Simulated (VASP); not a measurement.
Computed with revTPSS meta-GGA, VASP's PBE PAW potentials (set 64) (plane waves; VASP).

The input files of a VASP run:

**KPOINTS**
```
Regular mesh
0
G
 11 11 11
```

**INCAR**
```
LCHARG = .FALSE.
METAGGA = RTPSS
LMAXMIX = 6   # l cut-off of mixed one-centre charges
ISIF = 3   # ions, shape and volume
LASPH = .TRUE.   # aspherical one-centre terms
NELM = 100   # most electronic steps
SYSTEM = GdN
ENCUT = 520
SIGMA = 0.1
LREAL = .FALSE.
EDIFF = 1E-6   # SCF stop (eV)
PREC = Accurate
EDIFFG = -0.01
ISMEAR = 1   # Methfessel-Paxton
ALGO = Normal   # blocked Davidson
IBRION = 2   # conjugate gradients
LWAVE = .FALSE.
LMIXTAU = .TRUE.
NSW = 60   # most ionic steps
```

File POSCAR:
```
GdN
1
    0.0000000000     2.4792883213     2.4792883213
    2.4792883213    -0.0000000000     2.4792883213
    2.4792883213     2.4792883213     0.0000000000
Gd N
1 1
Direct
  0.0000000000   0.0000000000   0.0000000000
  0.5000000000   0.5000000000   0.5000000000
```

POTCAR, in this order: Gd_3 N (PBE.64 set). Program: vasp_std.

Output of the run:

File OSZICAR:
```
       N       E                     dE             d eps       ncg     rms          rms(c)
DAV:   1     0.894349670842E+02    0.89435E+02   -0.74266E+03  1232   0.131E+03
DAV:   2     0.232761699863E+02   -0.66159E+02   -0.60077E+02  1523   0.264E+02
DAV:   3     0.192875475201E+02   -0.39886E+01   -0.38654E+01  1660   0.524E+01
DAV:   4     0.192145479439E+02   -0.73000E-01   -0.72890E-01  1721   0.640E+00
DAV:   5     0.192133224312E+02   -0.12255E-02   -0.12248E-02  1612   0.669E-01    0.333E+01
DAV:   6     0.129848260982E+02   -0.62285E+01   -0.11253E+01  1244   0.364E+01    0.215E+01
DAV:   7     0.137404395190E+02    0.75561E+00   -0.86885E-01  1391   0.118E+01    0.111E+01
DAV:   8     0.131732161256E+02   -0.56722E+00   -0.84236E-01  1244   0.132E+01    0.548E-01
DAV:   9     0.124114870047E+02   -0.76173E+00   -0.55041E-01  1274   0.918E+00    0.199E+00
DAV:  10     0.123844900205E+02   -0.26997E-01   -0.17807E-02  1493   0.156E+00    0.135E+00
DAV:  11     0.123729056681E+02   -0.11584E-01   -0.19842E-01  1418   0.240E+00    0.181E+00
DAV:  12     0.123872502454E+02    0.14345E-01   -0.43657E-02  1473   0.135E+00    0.558E-01
DAV:  13     0.123872471930E+02   -0.30524E-05   -0.33492E-03  1425   0.526E-01    0.186E-01
DAV:  14     0.123842112849E+02   -0.30359E-02   -0.20369E-03  1429   0.398E-01    0.761E-02
DAV:  15     0.123842375936E+02    0.26309E-04   -0.68841E-05  1492   0.102E-01    0.735E-02
DAV:  16     0.123842221450E+02   -0.15449E-04   -0.20150E-05  1523   0.386E-02    0.285E-02
DAV:  17     0.123842258419E+02    0.36969E-05   -0.97655E-06  1433   0.280E-02    0.791E-03
DAV:  18     0.123842244665E+02   -0.13754E-05   -0.59209E-07   873   0.780E-03    0.467E-03
DAV:  19     0.123842235500E+02   -0.91644E-06   -0.52996E-07   814   0.565E-03
   1 F= 0.12384224E+02 E0= 0.12384225E+02  d E =0.123842E+02
```

**OUTCAR**
```
------------------------ aborting loop because EDIFF is reached ----------------------------------------
  FORCE on cell =-STRESS in cart. coord.  units (eV):
  Direction    XX          YY          ZZ          XY          YZ          ZX
  --------------------------------------------------------------------------------------
  Total       -0.0063742     -0.0063742     -0.0063742      0.0000000     -0.0000000      0.0000000
  in kB       -0.3350610     -0.3350610     -0.3350610      0.0000000     -0.0000000      0.0000000
  external PRESSURE =      -0.3350610 kB  Pullay stress =       0.0000000 kB
  volume of cell :       30.48
      direct lattice vectors                 reciprocal lattice vectors
     0.000000000  2.479288321  2.479288321    -0.201670776  0.201670776  0.201670776
     2.479288321  0.000000000  2.479288321     0.201670776 -0.201670776  0.201670776
     2.479288321  2.479288321  0.000000000     0.201670776  0.201670776 -0.201670776
 POSITION                                       TOTAL-FORCE (eV/Angst)
 -----------------------------------------------------------------------------------
      0.00000      0.00000      0.00000        -0.000000      0.000000      0.000000
      2.47929      2.47929      2.47929         0.000000     -0.000000     -0.000000
 -----------------------------------------------------------------------------------
    total drift:                                0.000000      0.000000      0.000000
  FREE ENERGIE OF THE ION-ELECTRON SYSTEM (eV)
  ---------------------------------------------------
  free  energy   TOTEN  =        12.3842235500 eV

  energy  without entropy=       12.3842291658  energy(sigma->0) =       12.38422542

 reached required accuracy - stopping structural energy minimisation
```
(Selected blocks of OUTCAR.)

### OUTCAR
```
 val. band max:        3.8461253224   @ k =   0.4545   0.4545   0.0000

 cond. band min:       3.9391174207   @ k =   0.0000   0.0000   0.0000


 Fermi energy:         3.8473296936

 k-point     1 :       0.0000    0.0000    0.0000
  band No.  band energies     occupation
      1     -15.9100      2.00000
      2     -15.9100      2.00000
      3     -15.9100      2.00000
      4      -9.4685      2.00000
      5       3.9391     -0.02874
      6       3.9391     -0.02874
      7       3.9391     -0.02875
      8       6.9840      0.00000
      9       6.9840      0.00000
     10       6.9840      0.00000
     11       7.6366      0.00000

 k-point     2 :       0.0909    0.0000    0.0000
  band No.  band energies     occupation
      1     -16.0454      2.00000
      2     -15.9182      2.00000
      3     -15.9182      2.00000
      4      -9.2968      2.00000
      5       3.3654      2.00000
      6       3.6373      2.01140
      7       3.6373      2.01140
      8       7.0341      0.00000
      9       7.2058      0.00000
     10       7.2058      0.00000
     11       8.1854      0.00000

 k-point     3 :       0.1818    0.0000    0.0000
  band No.  band energies     occupation
      1     -16.3804      2.00000
      2     -15.9399      2.00000
      3     -15.9399      2.00000
      4      -8.8604      2.00000
      5       2.2454      2.00000
      6       2.9941      2.00000
      7       2.9941      2.00000
      8       7.1974      0.00000
      9       7.8055      0.00000
     10       7.8055      0.00000
     11       9.3503      0.00000

 k-point     4 :       0.2727    0.0000    0.0000
  band No.  band energies     occupation
      1     -16.7715      2.00000
      2     -15.9682      2.00000
      3     -15.9682      2.00000
      4      -8.3244      2.00000
      5       1.1399      2.00000
      6       2.3485      2.00000
      7       2.3485      2.00000
      8       7.6480      0.00000
      9       8.6872      0.00000
...
```

The 4f electrons are frozen in the core of the lanthanide potential, so 4f levels, which can set the real gap, and their magnetism are missing. The run is not spin-polarised and gives a semimetal, not an insulator: the 14 electrons would fill seven bands, but bands 5 to 7 are empty at Γ, and their electrons sit in pockets near X. The printed band edges are only the mesh levels next to the Fermi energy, so their difference is no gap.

The compound is GdN in the rock salt structure. It was relaxed first. The start is the result of an earlier pass.
